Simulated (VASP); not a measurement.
# Driving VASP from ASE on MgB2, part 2 of 3

Do ASE scripts that read MgB2 from different structure formats give one answer, and do several routes find one equilibrium volume? All runs use PBE. Left out of this account: 1 further run (fields: a reference on another mesh). The start is a cell from a database of measured crystal structures.

VASP 6.6.1; PBE; plane waves and PAW (Mg, B).

So far. Step 2 (Self-consistent run (PBE, through ASE)): The pressure is -1.31 GPa and the largest force 0.000 eV/Å, so the cell is not at a minimum at these settings. Step 3 (Self-consistent run (PBE, through ASE), try 2): The energy lies +3.22 meV an atom from the first script, on another mesh.

**4. Full relaxation (PBE, through ASE)**

Properties are meant for the cell that this level of theory prefers, so cell and atoms are relaxed first (ISIF = 3) until forces and stress are small; EDIFFG sets the threshold.

Input file run.py:

```python
import numpy as np
from ase.calculators.vasp import Vasp
from ase import Atoms

atoms = Atoms(['Mg', 'B', 'B'],
              cell=[[3.085, 0.0, 0.0], [-1.5425, 2.67168837, 0.0], [0.0, 0.0, 3.523]],
              scaled_positions=[[0.0, 0.0, 0.0], [0.33333333, 0.66666667, 0.5], [0.66666667, 0.33333333, 0.5]],
              pbc=True)

calc = Vasp(
    xc='pbe',
    pp='PBE',
    prec='Accurate',
    encut=420,
    ediff=1e-06,
    nelm=100,
    ismear=-1,
    sigma=0.05,
    lreal=False,
    algo='Normal',
    nbands=10,
    lorbit=11,
    lwave=False,
    lcharg=False,
    kpar=4,
    ibrion=2,
    nsw=60,
    isif=3,
    ediffg=-0.01,
    pp_version='64',
    setups={'Mg': '', 'B': ''},
    kpts=(11, 11, 9),
    gamma=True,
    txt='vasp.out',
)
atoms.calc = calc

print("energy (eV):", round(atoms.get_potential_energy(), 6))
print("Fermi level (eV):", round(calc.get_fermi_level(), 4))
print("forces (eV/A):")
print(np.round(atoms.get_forces(), 4))
print("stress (GPa, Voigt, tension positive):", np.round(atoms.get_stress() * 160.21766, 3))
print("cell (A, degrees):", np.round(atoms.cell.cellpar(), 4))
print("volume (A^3):", round(atoms.get_volume(), 4))
print("positions:")
print(np.round(atoms.get_scaled_positions(), 5))
```

Potentials, in the order of the species: Mg and B (PBE family, release 64).

Launch:

```
$ export ASE_VASP_COMMAND="mpirun -np 4 vasp_std"
$ python run.py
```

Log:

```text
energy (eV): -15.320901
Fermi level (eV): 5.2136
forces (eV/A):
[[-0.  0.  0.]
 [-0. -0.  0.]
 [ 0.  0. -0.]]
stress (GPa, Voigt, tension positive): [ 0.027  0.027 -0.097 -0.    -0.    -0.   ]
cell (A, degrees): [  3.0717   3.0717   3.5284  90.      90.     120.    ]
volume (A^3): 28.8307
positions:
[[0.      0.      0.     ]
 [0.33333 0.66667 0.5    ]
 [0.66667 0.33333 0.5    ]]
```

Wall time 6.2 s (4 MPI ranks of Intel Xeon 6975P-C (Granite Rapids), shared host); peak memory 0.55 GiB; 20 s of CPU time.

The INCAR that ASE wrote:

```
ENCUT = 420.000000
SIGMA = 0.050000
EDIFF = 1.00e-06
EDIFFG = -1.00e-02
ALGO = Normal
GGA = PE
PREC = Accurate
IBRION = 2
ISIF = 3
ISMEAR = -1
KPAR = 4
LORBIT = 11
NBANDS = 10
NELM = 100
NSW = 60
LCHARG = .FALSE.
LWAVE = .FALSE.
LREAL = .FALSE.
```

The KPOINTS that ASE wrote:

```
KPOINTS created by Atomic Simulation Environment
0
Gamma
11 11 9
0 0 0
```

vasp.out:

```text
[... set-up lines as in an earlier step ...]
 entering main loop
       N       E                     dE             d eps       ncg     rms          rms(c)
DAV:   1     0.296834430585E+00    0.29683E+00   -0.33808E+03  1728   0.559E+02
DAV:   2    -0.166177206829E+02   -0.16915E+02   -0.15906E+02  2290   0.938E+01
DAV:   3    -0.169954797666E+02   -0.37776E+00   -0.37637E+00  2088   0.124E+01
DAV:   4    -0.169964925858E+02   -0.10128E-02   -0.10127E-02  2030   0.646E-01
DAV:   5    -0.169964950637E+02   -0.24779E-05   -0.24774E-05  1980   0.322E-02    0.522E+00
DAV:   6    -0.155696239183E+02    0.14269E+01   -0.19306E+00  1788   0.675E+00    0.249E+00
DAV:   7    -0.153296819713E+02    0.23994E+00   -0.10425E+00  1862   0.492E+00    0.777E-01
DAV:   8    -0.153349889650E+02   -0.53070E-02   -0.14528E-01  1752   0.206E+00    0.474E-01
DAV:   9    -0.153221268939E+02    0.12862E-01   -0.32456E-02  1748   0.866E-01    0.666E-02
DAV:  10    -0.153220663759E+02    0.60518E-04   -0.14846E-03  2068   0.234E-01    0.263E-02
DAV:  11    -0.153220622829E+02    0.40930E-05   -0.11578E-04  1838   0.614E-02    0.845E-03
DAV:  12    -0.153220574405E+02    0.48424E-05   -0.20568E-05  1796   0.222E-02    0.159E-03
DAV:  13    -0.153220574388E+02    0.16558E-08   -0.28027E-07  1100   0.409E-03
   1 F= -.15322057E+02 E0= -.15318888E+02  d E =-.153221E+02
 curvature:   0.00 expect dE= 0.000E+00 dE for cont linesearch  0.000E+00
 trial: gam= 0.00000 g(F)=  0.439E-44 g(S)=  0.461E-02 ort = 0.000E+00 (trialstep = 0.100E+01)
 search vector abs. value=  0.461E-02
 bond charge predicted
       N       E                     dE             d eps       ncg     rms          rms(c)
DAV:   1    -0.153237865295E+02   -0.17291E-02   -0.36390E-02  1838   0.163E+00    0.102E-01
DAV:   2    -0.153235721356E+02    0.21439E-03   -0.40274E-04  1950   0.134E-01    0.578E-02
DAV:   3    -0.153234806585E+02    0.91477E-04   -0.17233E-04  1912   0.651E-02    0.877E-03
DAV:   4    -0.153234795797E+02    0.10788E-05   -0.10644E-05  1790   0.196E-02    0.150E-03
DAV:   5    -0.153234795857E+02   -0.60309E-08   -0.35236E-07   974   0.358E-03
   2 F= -.15323480E+02 E0= -.15320659E+02  d E =-.142215E-02
[...]
3 F= -.15323736E+02 E0= -.15320831E+02  d E =-.167894E-02
[...]
4 F= -.15323736E+02 E0= -.15320826E+02  d E =-.167839E-02
 curvature:  -0.36 expect dE=-0.265E-04 dE for cont linesearch -0.440E-06
 ZBRENT: accuracy reached
 trial: gam=-0.00031 g(F)=  0.181E-44 g(S)=  0.736E-04 ort = 0.751E-04 (trialstep = 0.941E+00)
 search vector abs. value=  0.736E-04
 bond charge predicted
       N       E                     dE             d eps       ncg     rms          rms(c)
DAV:   1    -0.153238093992E+02   -0.73437E-04   -0.91057E-04  1746   0.202E-01    0.216E-02
DAV:   2    -0.153237828571E+02    0.26542E-04   -0.53545E-05  1918   0.409E-02    0.829E-03
DAV:   3    -0.153237791029E+02    0.37542E-05   -0.13629E-05  1810   0.185E-02    0.136E-03
DAV:   4    -0.153237789830E+02    0.11989E-06   -0.34640E-07   930   0.414E-03
   5 F= -.15323779E+02 E0= -.15320901E+02  d E =-.431493E-04
 trial-energy change:   -0.000043  1 .order   -0.000044   -0.000069   -0.000018
 step:   1.2759(harm=  1.2759)  dis= 0.00000  next Energy=   -15.323783 (dE=-0.470E-04)
 reached required accuracy - stopping structural energy minimisation
```

From OUTCAR (step 4):

```text
The static configuration has the point symmetry D_6h.

 Found     80 irreducible k-points:

   NELECT =       8.0000    total number of electrons

 E-fermi :   5.2136

 k-point     1 :       0.0000    0.0000    0.0000
  band No.  band energies     occupation
      1      -7.1580      2.00000
      2       2.2961      2.00000
      3       5.6899      0.00015
      4       5.6899      0.00015
      5       6.8965      0.00000
      6      11.6909      0.00000
      7      11.6909      0.00000
    ...

 k-point     2 :       0.0909   -0.0000    0.0000
  band No.  band energies     occupation
      1      -7.0136      2.00000
      2       2.4375      2.00000
      3       4.9704      1.98469
      4       5.3549      0.11188
      5       7.0275      0.00000
      6      11.5827      0.00000
      7      12.3183      0.00000
      8      13.8649      0.00000
    ...

  Total       -0.0047738     -0.0047738      0.0174622      0.0000000     -0.0000000      0.0000000
  in kB       -0.2652908     -0.2652908      0.9704104      0.0000000     -0.0000000      0.0000000
  external PRESSURE =       0.1466096 kB  Pullay stress =       0.0000000 kB

  energy-cutoff  :      420.00
  volume of cell :       28.83
      direct lattice vectors                 reciprocal lattice vectors
     3.071668290  0.000000000 -0.000000000     0.325555986  0.187959836  0.000000000
    -1.535834145  2.660142770  0.000000000    -0.000000000  0.375919673  0.000000000
     0.000000000 -0.000000000  3.528383632     0.000000000 -0.000000000  0.283415894

 POSITION                                       TOTAL-FORCE (eV/Angst)
 -----------------------------------------------------------------------------------
      0.00000      0.00000      0.00000        -0.000000      0.000000      0.000000
     -0.00000      1.77343      1.76419        -0.000000     -0.000000      0.000000
      1.53583      0.88671      1.76419         0.000000      0.000000     -0.000000
 -----------------------------------------------------------------------------------
    total drift:                                0.000000      0.000000      0.000000

  FREE ENERGIE OF THE ION-ELECTRON SYSTEM (eV)
  ---------------------------------------------------
  free  energy   TOTEN  =       -15.3237789830 eV

  energy  without entropy=      -15.3180231030  energy(sigma->0) =      -15.32090104

 reached required accuracy - stopping structural energy minimisation

 total charge
# of ion       s       p       d       tot
------------------------------------------
    1        0.159   0.177   0.057   0.394
    2        0.690   1.236   0.000   1.925
    3        0.690   1.236   0.000   1.925
--------------------------------------------------
tot          1.538   2.648   0.057   4.244

[... 5 parts as in an earlier step ...]

[... 7 further parts left out ...]
```

The run keeps the 24 symmetry operations of its start, so it cannot find a distortion of lower symmetry.

Relaxation path:

```
step  energy less that of the first step (eV)  largest force (eV/Å)  pressure (GPa)  volume (Å³)
   1                                   0.0000                0.0000           -1.31        29.04
   2                                  -0.0014                0.0000            0.72        28.71
   3                                  -0.0017                0.0000            0.15        28.80
   4                                  -0.0017                0.0000            0.12        28.80
   5                                  -0.0017                0.0000            0.01        28.83
```

```
conventional cell, symmetrised  before  after  change
                         a (Å)   3.085  3.072  -0.4 %
                         b (Å)   3.085  3.072  -0.4 %
                         c (Å)   3.523  3.528  +0.2 %
              volume (Å³/atom)    9.68   9.61  -0.7 %
```

Final coordinates:

```xyz
3
Lattice="3.0717 0.0000 0.0000 -1.5358 2.6601 0.0000 0.0000 0.0000 3.5284" Properties=species:S:1:pos:R:3 pbc="T T T"
Mg    0.0000    0.0000    0.0000
B     0.0000    1.7734    1.7642
B     1.5358    0.8867    1.7642
```

Numbers from this step:

```
irreducible k-points            : 80
free energy (TOTEN)             : -15.32 eV
energy at zero smearing         : -15.32 eV
Fermi energy                    : 5.214 eV
pressure                        : 0.01466 GPa
SCF cycles over all ionic steps : 28
```

It ends with forces that vanish by symmetry and a pressure of 0.01 GPa.

**5. Energy against volume, from ASE (PBE)**

An ASE loop scales the volume and fits the energies, which gives the bulk modulus from energies alone.

Input file run.py:

```python
import numpy as np
from ase.calculators.vasp import Vasp
from ase.io import read
from ase.eos import EquationOfState
from ase.units import GPa

atoms = read('structure.vasp')

calc = Vasp(
    xc='pbe',
    pp='PBE',
    prec='Accurate',
    encut=420,
    ediff=1e-06,
    nelm=100,
    ismear=-1,
    sigma=0.05,
    lreal=False,
    algo='Normal',
    nbands=10,
    lorbit=11,
    lwave=False,
    lcharg=False,
    kpar=4,
    isif=2,
    pp_version='64',
    setups={'Mg': '', 'B': ''},
    kpts=(11, 11, 9),
    gamma=True,
    txt='vasp.out',
)
atoms.calc = calc

cell, volumes, energies = atoms.get_cell(), [], []
for x in [0.94, 0.96, 0.98, 1.0, 1.02, 1.04, 1.06]:
    atoms.set_cell(cell * x ** (1 / 3), scale_atoms=True)
    volumes.append(atoms.get_volume())
    energies.append(atoms.get_potential_energy())
    print(f"{x:.2f}  V = {volumes[-1]:.4f} A^3  E = {energies[-1]:.6f} eV")
v0, e0, b0 = EquationOfState(volumes, energies, eos="birchmurnaghan").fit()
print(f"V0 = {v0:.4f} A^3  E0 = {e0:.6f} eV  B0 = {b0 / GPa:.2f} GPa")
```

Input file structure.vasp:

```
MgB2
1.0
    3.0850000000      0.0000000000      0.0000000000
   -1.5425000000      2.6716883707      0.0000000000
    0.0000000000      0.0000000000      3.5230000000
Mg B
1 2
Direct
    0.0000000000      0.0000000000      0.0000000000
    0.3333333333      0.6666666667      0.5000000000
    0.6666666667      0.3333333333      0.5000000000
```

Log:

```text
0.94  V = 27.2949 A^3  E = -15.279788 eV
0.96  V = 27.8756 A^3  E = -15.305468 eV
0.98  V = 28.4564 A^3  E = -15.318107 eV
1.00  V = 29.0371 A^3  E = -15.318888 eV
1.02  V = 29.6179 A^3  E = -15.308878 eV
1.04  V = 30.1986 A^3  E = -15.289056 eV
1.06  V = 30.7794 A^3  E = -15.260294 eV
V0 = 28.7847 A^3  E0 = -15.319934 eV  B0 = 153.58 GPa
```

It took 17 s on 4 MPI ranks; peak memory 0.53 GiB.

The INCAR that ASE wrote:

```
ENCUT = 420.000000
SIGMA = 0.050000
EDIFF = 1.00e-06
ALGO = Normal
GGA = PE
PREC = Accurate
ISIF = 2
ISMEAR = -1
KPAR = 4
LORBIT = 11
NBANDS = 10
NELM = 100
LCHARG = .FALSE.
LWAVE = .FALSE.
LREAL = .FALSE.
```

The KPOINTS that ASE wrote:

```
KPOINTS created by Atomic Simulation Environment
0
Gamma
11 11 9
0 0 0
```

vasp.out (the last of its runs):

```text
[banner, memory and clock lines left out]
running    4 mpi-ranks, on    1 nodes
 distrk:  each k-point on    1 cores,    4 groups
 distr:  one band on    1 cores,    1 groups

 POSCAR found type information on POSCAR MgB
 POSCAR found :  2 types and       3 ions
 LDA part: xc-table for (Slater+PW92), standard interpolation
 POSCAR, INCAR and KPOINTS ok, starting setup
 FFT: planning ... GRIDC
 FFT: planning ... GRID_SOFT
 FFT: planning ... GRID
 WAVECAR not read
 WARNING: random wavefunctions but no delay for mixing, default for NELMDL
 entering main loop
       N       E                     dE             d eps       ncg     rms          rms(c)
DAV:   1    -0.291344047226E+00   -0.29134E+00   -0.33592E+03  1776   0.553E+02
DAV:   2    -0.164403360559E+02   -0.16149E+02   -0.15397E+02  2074   0.932E+01
DAV:   3    -0.168204563249E+02   -0.38012E+00   -0.37835E+00  2084   0.125E+01
DAV:   4    -0.168213636080E+02   -0.90728E-03   -0.90715E-03  2048   0.629E-01
DAV:   5    -0.168213663620E+02   -0.27540E-05   -0.27545E-05  2010   0.333E-02    0.496E+00
DAV:   6    -0.154946448104E+02    0.13267E+01   -0.18319E+00  1792   0.639E+00    0.237E+00
DAV:   7    -0.152714567986E+02    0.22319E+00   -0.99350E-01  1876   0.470E+00    0.744E-01
DAV:   8    -0.152762952262E+02   -0.48384E-02   -0.14085E-01  1750   0.198E+00    0.471E-01
DAV:   9    -0.152639149750E+02    0.12380E-01   -0.32015E-02  1742   0.844E-01    0.641E-02
DAV:  10    -0.152638974505E+02    0.17525E-04   -0.13297E-03  2086   0.225E-01    0.269E-02
DAV:  11    -0.152638925042E+02    0.49464E-05   -0.10901E-04  1838   0.575E-02    0.786E-03
DAV:  12    -0.152638883660E+02    0.41381E-05   -0.17522E-05  1818   0.203E-02    0.156E-03
DAV:  13    -0.152638883752E+02   -0.91868E-08   -0.25143E-07  1118   0.384E-03
   1 F= -.15263888E+02 E0= -.15260294E+02  d E =-.718963E-02
```

Parts of OUTCAR (step 5):

```text
   ENCUT  =  420.0 eV  30.87 Ry    5.56 a.u.   5.26  5.26  6.00*2*pi/ulx,y,z

   NELECT =       8.0000    total number of electrons

 E-fermi :   4.7581

 k-point     1 :       0.0000    0.0000    0.0000
  band No.  band energies     occupation
      1      -7.2188      2.00000
      2       2.0349      2.00000
      3       5.1638      0.00060
      4       5.1638      0.00060
      5       6.3717      0.00000
      6      10.8980      0.00000
      7      10.8980      0.00000
    ...

  Total       -2.0843217     -2.0843217     -1.0636695      0.0000000      0.0000000      0.0000000
  in kB     -108.4965324   -108.4965324    -55.3678690      0.0000000      0.0000000      0.0000000
  external PRESSURE =     -90.7869779 kB  Pullay stress =       0.0000000 kB

 POSITION                                       TOTAL-FORCE (eV/Angst)
 -----------------------------------------------------------------------------------
      0.00000      0.00000      0.00000        -0.000000      0.000000      0.000000
     -0.00000      1.81606      1.79605        -0.000000      0.000000     -0.000000
      1.57275      0.90803      1.79605         0.000000     -0.000000      0.000000
 -----------------------------------------------------------------------------------
    total drift:                                0.000000     -0.000000      0.000000

  FREE ENERGIE OF THE ION-ELECTRON SYSTEM (eV)
  ---------------------------------------------------
  free  energy   TOTEN  =       -15.2638883752 eV

  energy  without entropy=      -15.2566987430  energy(sigma->0) =      -15.26029356

[... 4 parts as in an earlier step ...]

[... 12 further parts left out ...]
```

Numbers from this step:

* bulk modulus: 153.6 GPa
* equilibrium volume of the fit: 9.595 Å³/atom

The fitted volume lies -0.16 % from the relaxed one.

**6. Relaxation driven by ASE (PBE)**

Here ASE drives the relaxation and calls VASP for forces and stress at each step.

Input file run.py:

```python
import numpy as np
from ase.calculators.vasp import Vasp
from ase import Atoms
from ase.optimize import BFGS
from ase.filters import FrechetCellFilter

atoms = Atoms(['Mg', 'B', 'B'],
              cell=[[3.085, 0.0, 0.0], [-1.5425, 2.67168837, 0.0], [0.0, 0.0, 3.523]],
              scaled_positions=[[0.0, 0.0, 0.0], [0.33333333, 0.66666667, 0.5], [0.66666667, 0.33333333, 0.5]],
              pbc=True)

calc = Vasp(
    xc='pbe',
    pp='PBE',
    prec='Accurate',
    encut=420,
    ediff=1e-06,
    nelm=100,
    ismear=-1,
    sigma=0.05,
    lreal=False,
    algo='Normal',
    nbands=10,
    lorbit=11,
    lwave=False,
    lcharg=False,
    kpar=4,
    isif=2,
    pp_version='64',
    setups={'Mg': '', 'B': ''},
    kpts=(11, 11, 9),
    gamma=True,
    txt='vasp.out',
)
atoms.calc = calc

BFGS(FrechetCellFilter(atoms)).run(fmax=0.02, steps=30)
print("cell (A, degrees):", np.round(atoms.cell.cellpar(), 4))
print("volume (A^3):", round(atoms.get_volume(), 4))
print("energy (eV):", round(atoms.get_potential_energy(), 6))
print("Fermi level (eV):", round(calc.get_fermi_level(), 4))
print("forces (eV/A):")
print(np.round(atoms.get_forces(), 4))
print("stress (GPa, Voigt, tension positive):", np.round(atoms.get_stress() * 160.21766, 3))
```

Log:

```text
Step     Time          Energy          fmax
BFGS:    0 --:--:--      -15.322057        0.125739
BFGS:    1 --:--:--      -15.322477        0.108623
BFGS:    2 --:--:--      -15.323706        0.020270
BFGS:    3 --:--:--      -15.323713        0.018610
cell (A, degrees): [  3.0715   3.0715   3.5256  90.      90.     120.    ]
volume (A^3): 28.8043
energy (eV): -15.320815
Fermi level (eV): 5.2195
forces (eV/A):
[[ 0. -0.  0.]
 [ 0. -0.  0.]
 [-0.  0.  0.]]
stress (GPa, Voigt, tension positive): [-0.023 -0.023 -0.311  0.    -0.     0.   ]
```

Wall time 10 s (4 MPI ranks); peak memory 0.53 GiB; 30 s of CPU time.

ASE turned this into the INCAR:

```
ENCUT = 420.000000
SIGMA = 0.050000
EDIFF = 1.00e-06
ALGO = Normal
GGA = PE
PREC = Accurate
ISIF = 2
ISMEAR = -1
KPAR = 4
LORBIT = 11
NBANDS = 10
NELM = 100
LCHARG = .FALSE.
LWAVE = .FALSE.
LREAL = .FALSE.
```

The KPOINTS that ASE wrote:

```
KPOINTS created by Atomic Simulation Environment
0
Gamma
11 11 9
0 0 0
```

vasp.out (the last of its runs):

```text
[... set-up lines as in an earlier step ...]
 entering main loop
       N       E                     dE             d eps       ncg     rms          rms(c)
DAV:   1    -0.472147966096E+00   -0.47215E+00   -0.34037E+03  1760   0.556E+02
DAV:   2    -0.166571743714E+02   -0.16185E+02   -0.15147E+02  2216   0.952E+01
DAV:   3    -0.170420425799E+02   -0.38487E+00   -0.38300E+00  2032   0.121E+01
DAV:   4    -0.170429408158E+02   -0.89824E-03   -0.89811E-03  2084   0.616E-01
DAV:   5    -0.170429429819E+02   -0.21661E-05   -0.21665E-05  2014   0.300E-02    0.529E+00
DAV:   6    -0.155733063867E+02    0.14696E+01   -0.20107E+00  1792   0.688E+00    0.251E+00
DAV:   7    -0.153309336490E+02    0.24237E+00   -0.10477E+00  1850   0.494E+00    0.785E-01
DAV:   8    -0.153371305096E+02   -0.61969E-02   -0.14467E-01  1746   0.207E+00    0.470E-01
DAV:   9    -0.153237988118E+02    0.13332E-01   -0.33842E-02  1744   0.881E-01    0.678E-02
DAV:  10    -0.153237204628E+02    0.78349E-04   -0.15589E-03  2040   0.239E-01    0.254E-02
DAV:  11    -0.153237190729E+02    0.13899E-05   -0.11464E-04  1818   0.617E-02    0.906E-03
DAV:  12    -0.153237133684E+02    0.57045E-05   -0.23986E-05  1808   0.238E-02    0.163E-03
DAV:  13    -0.153237133607E+02    0.76541E-08   -0.31141E-07  1172   0.435E-03
   1 F= -.15323713E+02 E0= -.15320815E+02  d E =-.579596E-02
```

Parts of OUTCAR (step 6):

```text
   ENCUT  =  420.0 eV  30.87 Ry    5.56 a.u.   5.13  5.13  5.89*2*pi/ulx,y,z

   NELECT =       8.0000    total number of electrons

 E-fermi :   5.2195

 k-point     1 :       0.0000    0.0000    0.0000
  band No.  band energies     occupation
      1      -7.1568      2.00000
      2       2.3081      2.00000
      3       5.6933      0.00015
      4       5.6933      0.00015
      5       6.9173      0.00000
      6      11.6936      0.00000
      7      11.6936      0.00000
    ...

  Total        0.0040864      0.0040864      0.0558288     -0.0000000      0.0000000      0.0000000
  in kB        0.2272983      0.2272983      3.1053569     -0.0000000      0.0000000      0.0000000
  external PRESSURE =       1.1866512 kB  Pullay stress =       0.0000000 kB

 POSITION                                       TOTAL-FORCE (eV/Angst)
 -----------------------------------------------------------------------------------
      0.00000      0.00000      0.00000         0.000000     -0.000000      0.000000
     -0.00000      1.77333      1.76278         0.000000     -0.000000      0.000000
      1.53575      0.88666      1.76278        -0.000000      0.000000      0.000000
 -----------------------------------------------------------------------------------
    total drift:                                0.000000      0.000000      0.000000

  FREE ENERGIE OF THE ION-ELECTRON SYSTEM (eV)
  ---------------------------------------------------
  free  energy   TOTEN  =       -15.3237133607 eV

  energy  without entropy=      -15.3179174000  energy(sigma->0) =      -15.32081538

[... 4 parts as in an earlier step ...]

[... 12 further parts left out ...]
```

This step gave:

| Property | Result |
| --- | --- |
| optimizer steps | 3 |
| volume after bfgs | 9.601 Å³/atom |

(Continued in part 3 of 3.)

[Lines on the potential files, build, host, timing and source positions are cut from VASP's logs without a mark.]

[Logs are printed without paths, hosts, clocks, repeated set-up lines and the standing remarks that a program may print on its own settings, such as how far it seeks lower states.]

[Hosts, paths, dates, database ids (printed as entryN), source tags and the programs' standing remarks are cut or masked in the printed files.]

[A measured line is paired with the nearest computed mode of its activity, which favours agreement.]

[In band tables of VASP the shares of atoms and orbitals are scaled to a sum of 1 inside the atoms' spheres.]
